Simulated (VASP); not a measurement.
A 70-atom supercell of AlN (wurtzite) holds Al vacancy with a neighbouring N vacancy in charge state -2. It is relaxed twice, with the total moment held at 0 and at 2 μB. The numbers are results of PBE GGA, VASP's PBE PAW potentials (set 64) (plane waves; VASP), not measurements. Settings: PREC = Normal, LREAL = Auto, ISYM = 0, NELECT = 282.0, EDIFF = 1E-5, 400 eV cut-off, 1×1×1 Γ-centred mesh, Gaussian smearing of 0.050 eV, potentials Al N.

The cell is charged, with a uniform compensating background. The supercell is sampled at Γ alone, which is coarse: total energies, pressure and levels can be off, energies of defects by several tenths of an eV.

Question: Which spin state lies lower, and by how much?

Answer: The state with 0 μB lies lower, by 2.68 eV.

The cell is a supercell with a defect, built from AlN (wurtzite).
